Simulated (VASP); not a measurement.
Level of theory: PBEsol GGA, VASP's PBE PAW potentials (set 64) (plane waves; VASP).

Input for VASP

KPOINTS:
```
Automatic mesh
0
gamma
10 10 6
0 0 0
```

INCAR:
```
SYSTEM = ZrSe2
PREC = Accurate
ENCUT = 500
EDIFF = 1E-6
NELM = 100
ALGO = Normal
LREAL = .FALSE.
LASPH = .TRUE.
ISMEAR = 1
SIGMA = 0.1
GGA = PS
LMAXMIX = 4
LWAVE = .FALSE.
LCHARG = .FALSE.
IBRION = 2
ISIF = 3
NSW = 40
EDIFFG = -0.02
PSTRESS = 50
```

File POSCAR:
```
ZrSe2
1.0
  1.8185078973  -3.1497484420   0.0000000000
  1.8185078973   3.1497484420   0.0000000000
  0.0000000000   0.0000000000   5.7640326808
Zr Se
1 2
direct
  0.0000000000   1.0000000000   0.0000000000
  0.3333330000   0.6666670000   0.2811036746
  0.6666670000   0.3333330000   0.7188963254
```

POTCAR, in this order: Zr_sv Se (PBE.64 set). Program: vasp_std.

Without a dispersion term in the relaxation, distances and binding between the weakly bound layers, chains or molecules are unreliable, and so is what depends on them.

Q: Predict the energy per atom (σ→0), volume per atom, band gap (on the k-mesh).

A: 
```yaml
energy per atom (σ→0): -6.902 eV/atom
band gap (on the k-mesh): none (metal, semimetal or under 0.01 eV)
volume_per_atom: 21.86 Å^3/atom
```

OSZICAR:
```
...
   3 F= -.18660153E+02 E0= -.18660126E+02  d E =-.132558E-02
       N       E                     dE             d eps       ncg     rms          rms(c)
DAV:   1    -0.207070958782E+02   -0.48794E-04   -0.11261E-02  2304   0.865E-01    0.744E-02
DAV:   2    -0.207069411605E+02    0.15472E-03   -0.83685E-04  2880   0.168E-01    0.388E-02
DAV:   3    -0.207069149709E+02    0.26190E-04   -0.67308E-05  2896   0.576E-02    0.176E-02
DAV:   4    -0.207069076677E+02    0.73032E-05   -0.18782E-05  3040   0.325E-02    0.679E-03
DAV:   5    -0.207069077144E+02   -0.46707E-07   -0.18090E-06  1952   0.953E-03
   4 F= -.18660244E+02 E0= -.18660218E+02  d E =-.906928E-04
```

The compound is ZrSe2 in the 1T layered structure. This run relaxes it under an external pressure of 5 GPa, so F and E0 in OSZICAR include the pressure–volume term, which the energy per atom leaves out. Symmetry was kept, so distortions that lower it aren't found.
